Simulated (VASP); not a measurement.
These are PBE GGA, VASP's PBE PAW potentials (set 64) (plane waves; VASP) values and carry that method's errors.

Input for VASP

### POSCAR
```
MnAs
1.0
  1.9072440000  -3.1406900000   0.0000000000
  1.9072440000   3.1406900000   0.0000000000
  0.0000000000   0.0000000000   5.7573900000
Mn As
2 2
direct
  0.0000000000   0.0000000000   0.5000000000
  0.0000000000   0.0000000000   0.0000000000
  0.3333330000   0.6666670000   0.2500000000
  0.6932610000   0.3599270000   0.7500000000
```

### KPOINTS
```
Regular mesh
0
gamma
  9 9 5
```

### INCAR
```
# general
SYSTEM  = MnAs
PREC    = Accurate
ENCUT   = 400
LREAL   = .FALSE.
LASPH   = .TRUE.

# electronic loop
EDIFF   = 1E-6
NELM    = 100
ALGO    = Normal
LMAXMIX = 4

# smearing
ISMEAR  = 1
SIGMA   = 0.1

# functional
GGA     = PE

# spin
ISPIN   = 2
MAGMOM  = 2*3.6 2*0.0
NUPDOWN = 2

# ions
ISIF    = 2

# output
LWAVE   = .FALSE.
LCHARG  = .FALSE.
LORBIT  = 10
```

POTCAR, in this order: Mn_pv As (PBE.64 set). Program: vasp_std.

The moments were started parallel, and other spin orders were not tried in this run. NUPDOWN holds the cell moment at 2 μB, well below that of ferromagnetic MnAs, so this is a constrained state and not the magnetic ground state.

Problem. Estimate the energy per atom (σ→0), pressure, largest force.

Solution. 
```yaml
energy per atom (σ→0): -6.712 eV/atom
pressure: -18.52 GPa
largest_force: 0.404 eV/Å
```

**OSZICAR**
```
...
DAV:  20    -0.268456610244E+02    0.14909E-03   -0.26508E-03 16706   0.239E-01    0.457E-02
DAV:  21    -0.268460298334E+02   -0.36881E-03   -0.69768E-04 13158   0.210E-01    0.169E-02
DAV:  22    -0.268460349944E+02   -0.51611E-05   -0.25568E-04 14950   0.930E-02    0.107E-02
DAV:  23    -0.268460516219E+02   -0.16627E-04   -0.11058E-05 13244   0.254E-02    0.508E-03
DAV:  24    -0.268460513836E+02    0.23832E-06   -0.23742E-05 11644   0.231E-02    0.450E-03
DAV:  25    -0.268460542325E+02   -0.28489E-05   -0.37653E-06  7606   0.115E-02    0.226E-03
DAV:  26    -0.268460548136E+02   -0.58111E-06   -0.14692E-06  6542   0.630E-03
   1 F= -.26846055E+02 E0= -.26846090E+02  d E =0.104229E-03  mag=     2.0000
```

The compound is MnAs in the NiAs type structure. The cell was not relaxed at this level and is strained away from hexagonal, and atoms are displaced from their ideal sites. The run is one of a series of settings (NUPDOWN = 2 against the base run), some of them coarse on purpose.
